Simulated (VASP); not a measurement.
Level of theory: LDA (Ceperley-Alder, Perdew-Zunger), VASP's LDA PAW potentials (set 64) (plane waves; VASP 6.6.1).

Input for VASP

**INCAR**
```
SYSTEM = NaSbF6
PREC = Accurate
ENCUT = 400
EDIFF = 1E-8
NELM = 100
ALGO = Normal
LREAL = .FALSE.
LASPH = .TRUE.
ISMEAR = -1
SIGMA = 0.01
LMAXMIX = 4
LWAVE = .FALSE.
LCHARG = .FALSE.
ISIF = 2
LEPSILON = .TRUE.
IBRION = 8
NSW = 1
```

File POSCAR:
```
NaSbF6
1
    0.0000000000     4.1077300000     4.1077300000
    4.1077300000     0.0000000000     4.1077300000
    4.1077300000     4.1077300000     0.0000000000
Na Sb F
1 1 6
Direct
  0.5000000000   0.5000000000   0.5000000000
  0.0000000000   0.0000000000   0.0000000000
  0.7712800000   0.7712800000   0.2287200000
  0.2287200000   0.2287200000   0.7712800000
  0.2287200000   0.7712800000   0.7712800000
  0.7712800000   0.2287200000   0.2287200000
  0.7712800000   0.2287200000   0.7712800000
  0.2287200000   0.7712800000   0.2287200000
```

### KPOINTS
```
kpoints
0
G
5 5 5
0 0 0
```

POTCAR, in this order: Na_pv Sb F (LDA.64 set). Program: vasp_std.

Problem. What will the output report for the number of irreducible k-points (NKPTS), largest plane-wave count, number of space-group operations, FFT grid (NGX, NGY, NGZ)?

Solution. 
```json
{
 "number of irreducible k-points (NKPTS)": "10",
 "largest_plane_wave_count": "2565",
 "number_of_space_group_operations": "48",
 "FFT grid (NGX, NGY, NGZ)": "40 × 40 × 40"
}
```

The structure comes from a computed database's NaSbF6 entry (Fm-3m); how it stands against other phases isn't given here. The cell was not relaxed at this level. The run is one of a series of settings (EDIFF = 1E-8, IBRION = 8, LEPSILON = .TRUE., NSW = 1 against the base run), some of them coarse on purpose.
